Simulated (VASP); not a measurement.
All values below come from PBEsol GGA with spin-orbit coupling, VASP's PBE PAW potentials (set 64) (plane waves; VASP).

VASP input:

File KPOINTS:
```
Automatic mesh
0
Gamma
3 3 3
0 0 0
```

INCAR:
```
# general
SYSTEM       =Al2HgTe4
PREC         =Accurate
ENCUT        =300   # plane-wave cut-off (eV)
LREAL        =.False.
LASPH        =.True.   # aspherical one-centre terms

# electronic loop
EDIFF        =1E-6   # SCF stop (eV)
NELM         =100
ALGO         =Normal   # blocked Davidson
LMAXMIX      =6   # l cut-off of mixed one-centre charges

# smearing
ISMEAR       =-1   # Fermi-Dirac
SIGMA        =0.02

# functional
GGA          =PS   # PBEsol
GGA_COMPAT   =.False.

# spin
MAGMOM       =21*0.0
LSORBIT      =.True.
LNONCOLLINEAR=.True.

# ions
ISIF         =2   # forces and stress, cell fixed

# output
LWAVE        =.False.
LCHARG       =.False.
LORBIT       =11   # lm-projected
```

File POSCAR:
```
Al2HgTe4
7.2484670
 -0.4204346933   0.4204346933   0.8040331838
  0.4204346933  -0.4204346933   0.8040331838
  0.4204346933   0.4204346933  -0.8040331838
Al Hg Te
2 1 4
Cart
  0.4204346933   0.0000000000   0.4020165919
  0.0000000000   0.0000000000   0.8040331838
  0.0000000000   0.0000000000   0.0000000000
  0.2167172670   0.6113456788   0.2205302217
  0.1909109855   0.2037174263   0.5835029622
  0.2037174263  -0.1909109855   1.0245634055
  0.2295237078   0.2167172670  -0.2205302217
```

POTCAR, in this order: Al Hg Te (PBE.64 set). Program: vasp_ncl.

Q: What will the output report for the number of irreducible k-points (NKPTS), largest plane-wave count, number of space-group operations, FFT grid (NGX, NGY, NGZ)?

A: 
| Property | Result |
|---|---|
| number of irreducible k-points (NKPTS) | 8 |
| largest plane-wave count | 5148 |
| number of space-group operations | 4 |
| FFT grid (NGX, NGY, NGZ) | 42 × 42 × 42 |

The structure comes from a computed database's Al2HgTe4 entry (I-4); how it stands against other phases isn't given here. The cell was not relaxed at this level. The k-mesh is coarse (spacing up to 0.49 per Å, 2π included), so the numbers may not be converged in it. The run is one of a series of settings (GGA_COMPAT = .FALSE., LNONCOLLINEAR = .TRUE., LSORBIT = .TRUE., MAGMOM = 0.0 0.0 0.0 0.0 0.0 0.0 0.0 0.0 0.0 0.0 0.0 0.0 0.0 0.0 0.0 0.0 0.0 0.0 0.0 0.0 0.0, program vasp_ncl against the base run), some of them coarse on purpose.
